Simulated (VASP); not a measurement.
Calculation: RPBE GGA, VASP's PBE PAW potentials (set 64) (plane waves; VASP).

A VASP calculation is set up with these files.

**KPOINTS**
```
Automatic mesh
0
Gamma
5 5 5
0 0 0
```

**INCAR**
```
ENCUT = 520   # plane-wave cut-off (eV)
LCHARG = .True.
LREAL = .False.   # projection in real space or not
SYSTEM = Te
LASPH = .True.   # aspherical one-centre terms
LMAXMIX = 4   # l cut-off of mixed one-centre charges
LWAVE = .False.
EDIFF = 1E-7   # SCF stop (eV)
NEDOS = 601
ISMEAR = -5   # tetrahedra, Bloechl
NELM = 100   # most electronic steps
LORBIT = 11
ALGO = Normal   # blocked Davidson
PREC = Accurate
GGA = RP
LEFG = .True.
ISIF = 2
```

File POSCAR:
```
Te
1
    3.2108007633    -5.5612692753    -0.0000000000
    3.2108007633     5.5612692753     0.0000000000
    0.0000000000    -0.0000000000     5.7518269937
Te
3
Direct
  0.0000000007   0.1796081566   0.6666670000
  0.8203918427   0.8203918427   0.0000000000
  0.1796081566   0.0000000007   0.3333330000
```

POTCAR, in this order: Te (PBE.64 set). Program: vasp_std.

Output of the run:

### OSZICAR
```
       N       E                     dE             d eps       ncg     rms          rms(c)
DAV:   1     0.880585073121E+02    0.88059E+02   -0.56839E+03   494   0.100E+03
DAV:   2    -0.787374302852E+00   -0.88846E+02   -0.86287E+02   708   0.143E+02
DAV:   3    -0.837066348701E+01   -0.75833E+01   -0.75558E+01   574   0.497E+01
DAV:   4    -0.856197694507E+01   -0.19131E+00   -0.19125E+00   739   0.956E+00
DAV:   5    -0.856423343388E+01   -0.22565E-02   -0.22565E-02   714   0.109E+00    0.889E+00
DAV:   6    -0.850832999941E+01    0.55903E-01   -0.39151E-02   604   0.123E+00    0.569E+00
DAV:   7    -0.848629607760E+01    0.22034E-01   -0.10061E-01   604   0.199E+00    0.376E-01
DAV:   8    -0.848624318293E+01    0.52895E-04   -0.73965E-03   589   0.575E-01    0.135E-01
DAV:   9    -0.848665222601E+01   -0.40904E-03   -0.77390E-04   554   0.236E-01    0.458E-02
DAV:  10    -0.848674160715E+01   -0.89381E-04   -0.17766E-04   564   0.121E-01    0.210E-02
DAV:  11    -0.848675631368E+01   -0.14707E-04   -0.49735E-05   564   0.706E-02    0.747E-03
DAV:  12    -0.848675714559E+01   -0.83191E-06   -0.40749E-06   534   0.222E-02    0.231E-03
DAV:  13    -0.848675739249E+01   -0.24691E-06   -0.30326E-07   614   0.539E-03    0.830E-04
DAV:  14    -0.848675750449E+01   -0.11200E-06   -0.34640E-08   427   0.178E-03    0.287E-04
DAV:  15    -0.848675755127E+01   -0.46779E-07   -0.77881E-09   332   0.105E-03
   1 F= -.84867576E+01 E0= -.84867576E+01  d E =0.000000E+00
```

### OUTCAR
```
------------------------ aborting loop because EDIFF is reached ----------------------------------------
  FORCE on cell =-STRESS in cart. coord.  units (eV):
  Direction    XX          YY          ZZ          XY          YZ          ZX
  --------------------------------------------------------------------------------------
  Total       -0.0007338     -0.0007338      0.0125407      0.0000000      0.0000000      0.0000000
  in kB       -0.0057236     -0.0057236      0.0978157      0.0000000      0.0000000      0.0000000
  external PRESSURE =       0.0287895 kB  Pullay stress =       0.0000000 kB
  volume of cell :      205.41
      direct lattice vectors                 reciprocal lattice vectors
     3.210800763 -5.561269275  0.000000000     0.155724393 -0.089907533  0.000000000
     3.210800763  5.561269275  0.000000000     0.155724393  0.089907533  0.000000000
     0.000000000  0.000000000  5.751826994     0.000000000  0.000000000  0.173857802
 POSITION                                       TOTAL-FORCE (eV/Angst)
 -----------------------------------------------------------------------------------
      0.57669      0.99885      3.83455        -0.008769     -0.015189     -0.000000
      5.26823      0.00000      0.00000         0.017539      0.000000     -0.000000
      0.57669     -0.99885      1.91727        -0.008769      0.015189      0.000000
 -----------------------------------------------------------------------------------
    total drift:                               -0.000020     -0.000469      0.000002
  FREE ENERGIE OF THE ION-ELECTRON SYSTEM (eV)
  ---------------------------------------------------
  free  energy   TOTEN  =        -8.4867575513 eV

  energy  without entropy=       -8.4867575513  energy(sigma->0) =       -8.48675755

 total charge

# of ion       s       p       d       tot
------------------------------------------
    1        1.401   1.881   0.033   3.315
    2        1.401   1.881   0.033   3.315
    3        1.401   1.881   0.033   3.315
--------------------------------------------------
tot          4.203   5.643   0.099   9.945

 Electric field gradients after diagonalization (V/A^2)
 (convention: |V_zz| > |V_xx| > |V_yy|)
----------------------------------------------------------------------
 ion       V_xx      V_yy      V_zz     asymmetry (V_yy - V_xx)/ V_zz
----------------------------------------------------------------------
   1     536.371   282.046  -818.417       0.311
   2     536.371   282.045  -818.416       0.311
   3     536.371   282.046  -818.417       0.311
```
(Selected blocks of OUTCAR.)

The compound is Te in the trig structure. It was relaxed first with RPBE, which changed the volume by +101 %. RPBE has no dispersion term and binds the helical chains too weakly, so they drifted apart (a = 6.42 Å). The energy and field gradients above are for these widely spaced chains, not for tellurium at its real density.
